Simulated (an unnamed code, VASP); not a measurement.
**Cross-check of PtS2 between VASP and the unnamed code**

One calculation is typed for both programs; each brings its own data sets. How far apart do they land? The cell is taken from a series of runs on this material, whose earlier steps may have relaxed, scaled, displaced or heated it; both programs get it as it stands.

Method: plane waves, with VASP 6.6.1 beside it; PBEsol, in the unnamed code.

## (1) Starting point

The cell holds 3 atoms: 1 Pt and 2 S. Its edges and angles: a = 3.677 Å, b = 3.677 Å, c = 29.504 Å, α = 90.0°, β = 90.0°, γ = 120.0°. Vacuum lies along c.

## (2) the unnamed code: zone-centre phonons, PBEsol, pair 1

The unnamed code runs on its PAW soft_1 files.

Second derivatives magnify differences that forces hide, and they need a tight electronic threshold.

input.yaml reads:

```yaml
crystal:
  lattice:
    - [3.6772826325, 0.0, 0.0]
    - [-1.8386413162, 3.1846201767, 0.0]
    - [0.0, 0.0, 29.504]
  atoms:
    - { symbol: Pt, position: [0.0, 0.0, 0.3389370933] }
    - { symbol: S, position: [0.3333333333, 0.6666666667, 0.3774305348] }
    - { symbol: S, position: [0.6666666667, 0.3333333333, 0.3004436518] }
  periodic: [true, true, false]
kpoints:
  mp_grid: { grid: [9, 9, 1] }
hamiltonian:
  xc: pbesol
  pseudopotentials: { kind: paw, paw: { folder: soft_1 }, xc_functional: pbe }
scf:
  occupations: { method: fixed }
output:
  eigenvalues: true
phonons:
  method: dfpt
```

Command:

```sh
dft run input.yaml --threads 4 --pin off --max-ram 16384MiB --backend cpu --events-out ev --progress --plain --runs-dir out
```

Numbers of over 12 decimals in the logs are rounded to 6 here.

The program printed:

```text
Warning: crystal.symmetry: narrowed to the stabiliser of the run's FFT grids — unitary ops 12 → 6. A phonons.method: dfpt run fills in the rows of the dynamical matrix that it does not solve by its symmetry operations, which is exact only for operations that map its FFT grids onto themselves: filled in by any other, the frequencies could depend on the order in which like atoms are typed, or, by more than the grids' own error, on where the crystal sits among the grids' points. Excluded: 6 operations. The run can therefore solve more perturbations, solve them on more k-points, or both, and cost more. [rest of the remark cut]
Engine: dft, aarch64-unknown-linux-gnu
Pseudopotentials: kind: paw
Pseudopotential: Pt, paw, valence charge 18, recommended cutoff 420 eV (normal), soft_1/Pt.paw
Pseudopotential: S, paw, valence charge 6, recommended cutoff 420 eV (normal), soft_1/S.paw
Functional definition: PBEsol
  exchange = pbesol_x
  correlation = pbesol_c
Crystal: 3 atoms, lattice volume = 345.514 Å³
Basis set: ecut = 420 eV, 6759 PW (Γ), exchange–correlation on 50×50×400 points (8 copies of the dense FFT grid, shifted against one another)
Bands: 19, of which v1, the nominal top of the filled ones, is band 15 counted from 1 (14 counted from 0)
Symmetry: 12 space group operations
k-points: 25 of 81 (irreducible under 2 space group operations, time reversal used)
Non-local potential: Pt, projectors of the file, l = 0: 3, l = 1: 2, l = 2: 2, l = 3: 1
Non-local potential: S, projectors of the file, l = 0: 2, l = 1: 2, l = 2: 1
PAW form: soft (Blöchl's): semilocal exchange-correlation on the pseudo side does not see the compensation charge
PAW frozen core: Pt, regenerated for the run's functional, and the local potential with it (the file was generated under x = pbe(κ = 0.804, μ = 0.219515), c = pbe(β = 0.066725))
PAW frozen core: S, regenerated for the run's functional, and the local potential with it (the file was generated under x = pbe(κ = 0.804, μ = 0.219515), c = pbe(β = 0.066725))
PAW one-centre angular grid: Pt, 590 points (default); XC on 64 Gauss nodes
PAW one-centre angular grid: S, 110 points (default); XC on 64 Gauss nodes
Initial density: superposition of atomic densities (neutral atoms: chi_scale 0, normalization atom)
Initial wavefunctions: pseudopotential atomic-orbital guess
Functional: x = pbesol(κ = 0.804, μ = 0.123457), c = pbesol(β = 0.046)
SCF iter   1: F=—  HF=-14157.639753 eV  |F-HF|=—  |Δ(HF+E_count)|=         —  Δρ=4.09e-2  dr2=7.05e0  ethr=3.10e-3  ⟨swp⟩=7.7  Hψ=3110  notcnv=0  defer=47
preconditioner: auto → none  [insulator: Δε(μ)=1.719 eV  Ē_g=9.134 eV  n_scr=16 (ndim 8)  ℏωp=9.4 eV  f_vac=0.791  ε∞_Penn≈2.1]
SCF iter   2: F=—  HF=-14158.792778 eV  |F-HF|=—  |Δ(HF+E_count)|=    1.15e0  Δρ=4.25e-2  dr2=1.21e1  ethr=3.10e-3  ⟨swp⟩=5.2  Hψ=1833  notcnv=0  defer=50
SCF iter   3: F=—  HF=-14156.398364 eV  |F-HF|=—  |Δ(HF+E_count)|=    2.39e0  Δρ=1.22e-2  dr2=6.59e-1  ethr=3.10e-3  ⟨swp⟩=4.4  Hψ=1506  notcnv=0  defer=50
SCF iter   4: F=—  HF=-14156.283413 eV  |F-HF|=—  |Δ(HF+E_count)|=   1.15e-1  Δρ=3.95e-3  dr2=8.31e-2  ethr=2.20e-3  ⟨swp⟩=3.6  Hψ=1171  notcnv=0  defer=50
SCF iter   5: F=—  HF=-14156.266692 eV  |F-HF|=—  |Δ(HF+E_count)|=   1.67e-2  Δρ=1.37e-3  dr2=1.09e-2  ethr=2.77e-4  ⟨swp⟩=3.3  Hψ=1014  notcnv=0  defer=50
SCF iter   6: F=—  HF=-14156.264296 eV  |F-HF|=—  |Δ(HF+E_count)|=   2.40e-3  Δρ=1.71e-4  dr2=1.42e-4  ethr=3.64e-5  ⟨swp⟩=3.6  Hψ=963  notcnv=0  defer=50
SCF iter   7: F=—  HF=-14156.264280 eV  |F-HF|=—  |Δ(HF+E_count)|=   1.58e-5  Δρ=3.86e-5  dr2=2.63e-6  ethr=4.72e-7  ⟨swp⟩=4.0  Hψ=1328  notcnv=0  defer=50
SCF iter   8: F=—  HF=-14156.264254 eV  |F-HF|=—  |Δ(HF+E_count)|=   2.66e-5  Δρ=6.04e-6  dr2=1.05e-7  ethr=8.75e-9  ⟨swp⟩=3.7  Hψ=1115  notcnv=0  defer=50
SCF iter   9: F=—  HF=-14156.264254 eV  |F-HF|=—  |Δ(HF+E_count)|=   6.02e-9  Δρ=1.12e-6  dr2=2.62e-9  ethr=3.50e-10  ⟨swp⟩=3.4  Hψ=1078  notcnv=0  defer=50
SCF iter  10: F=—  HF=-14156.264254 eV  |F-HF|=—  |Δ(HF+E_count)|=  5.49e-10  Δρ=2.84e-7  dr2=2.41e-10  ethr=8.75e-12  ⟨swp⟩=3.7  Hψ=1117  notcnv=0  defer=50
SCF iter  11: F=-14156.264254 eV  HF=-14156.264254 eV  |F-HF|=1.46e-11  |Δ(HF+E_count)|=  1.82e-12  Δρ=5.78e-8  dr2=1.58e-11  ethr=1.00e-12  ⟨swp⟩=26.6  Hψ=5996  notcnv=0
SCF 1 converged in 11 iterations: F = -14156.264254 eV  dr2 = 1.58e-11
  greatest PAW one-centre occupation: 1.000 electrons in one spin orbital (limit 2), on the Pt atom at site 0 (counted from 0), in its partial waves of l = 0
DFPT response loops at Γ: preconditioner auto → none (the input reference at scf.mixing.eps_inf says where Resta's filter doesn't serve); β = 0.50; Broyden in place of MSR1
SCF converged after 11 iterations
Free energy (F): -14156.264254 eV
Harris-Foulkes:  -14156.264254 eV  (|F-HF|=1.46e-11)
Internal energy: -14156.264254 eV  (E = F + TS)
E sigma→0 (E₀):  -14156.264254 eV
Fermi energy:    -6.312230 eV
--- Per-component energies (eV) ---
  E_band       = -808.901925
  E_kinetic    = 802.922371
  E_local      = -46722.193496  (includes V_loc(G=0)·N_el)
  E_nonlocal   = 275.341552
  E_hartree    = 22803.697571
  E_xc         = -405.124822
  E_vxc        = -433.533138  (∫ρ·V_xc dr)
  E_paw        = -10529.753818  (= ΣΔE_a)
  E_vpaw       = -338.835034  (= ΣTr[D̂ρ^β])
  E_aug_tail   = 0.001131  (compensation charges beyond the density's cutoff)
  E_ewald      = 19618.434328
  E_core_change = 0.410930  (= ΣΔE_core)
  E_smearing   = -0.000000  (= −TS)
  E_closure    = -0.000000  (closes the sum)
  Σ components = -14156.264254   (vs F -14156.264254, Δ=0.00e0)
--- Band table (eV; the first three rows and the last of 25) ---
  k-point 0: bands = [... 11 lower, -6.9698, -6.9433, -6.8627, -6.8627, -3.2400, -3.2400, -1.0358, -0.7071]
  k-point 1: bands = [... 11 lower, -7.7548, -6.8253, -6.6979, -6.4503, -3.9068, -3.4347, -0.6543, -0.3057]
  k-point 2: bands = [... 11 lower, -8.3422, -6.9771, -6.6489, -6.3254, -4.7403, -3.6561, -0.3177, 0.1495]
  k-point 24: bands = [... 11 lower, -8.6735, -7.8587, -7.5494, -6.4645, -4.3893, -4.1458, 0.1744, 0.9510]
--- Phonons (Γ-DFPT): 6 representative perturbations + reference, on 25 of 81 k-points (Σ response iterations 31) ---
  ASR residual: 6.243e-5 → 0.000e0 eV/Å²; symmetrization residual: 1.124e-5 eV/Å²
  The last average, over the group as it would stand without the narrowing to the FFT grids, took up to 2.255e-6 eV/Å² of the zone centre's force constants
  ASR residual per site (eV/Å²): 4.31e-5 6.24e-5 5.74e-5
  Γ frequencies (cm⁻¹): 0.00 0.00 0.00 286.18 286.18 289.62 289.62 313.89 320.41
  non-analytic LO–TO correction: not included (Born effective charges unavailable; polar crystals: no LO–TO splitting at Γ)
```

The job ended after 35 s (4 threads of Arm Neoverse V2, shared host; peak memory 1 GiB).

The column dr2 measures how far the density is from self-consistency, as an energy; F and HF (Harris–Foulkes) agree once it is small.

(Continued in part 2 of 3.)

[Lines on the potential files, build, host, timing and source positions are cut from VASP's logs without a mark.]

[Logs are printed without paths, hosts, clocks, repeated set-up lines and the standing remarks that a program may print on its own settings, such as how far it seeks lower states.]

[Hosts, paths, dates, database ids (printed as entryN), source tags and the programs' standing remarks are cut or masked in the printed files.]

[VASP runs that did not converge can be left out without a line of their own.]
